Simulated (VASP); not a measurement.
RbBr (rock salt), at 1.04 of the tabulated volume:

```
CELL_PARAMETERS angstrom
      0.00000     3.49033     3.49033
      3.49033     0.00000     3.49033
      3.49033     3.49033     0.00000
ATOMIC_POSITIONS crystal
  Rb 0.00000 0.00000 0.00000
  Br 0.50000 0.50000 0.50000
```

The lowest empty band near Γ, direction [111], from PBE with spin-orbit coupling in VASP (PAW); its two spin partners are averaged. The gap over the points computed is 4.07 eV, and the next band on that side lies 3.03 eV away at the edge.

Run with 400 eV cut-off, 7×7×7 Γ-centred mesh, Gaussian smearing of 0.050 eV, potentials Rb_sv Br.

```tsv
distance from the edge in k (1/Å)	distance in energy (meV)
0.018	3.3
0.025	6.3
0.035	12.3
0.050	24.9
0.070	48.6
```

Problem. Fit E(1 + αE) = ħ²k²/2m* (ħ²/2m0 = 3.810 eV Å²) and predict the row at 0.095 1/Å.

Solution. The rows don't resolve α, so a parabola serves: the electron mass is m* = 0.383 m0, and so 89.7 meV. The run gave 88.8 meV, -0.9 meV from the fit.

Left out are points under 3 meV from the edge, since the levels carry 0.1 meV, and points farther than half the way to the next band.

The compound is RbBr in the rock salt structure. The cell was not relaxed at this level.
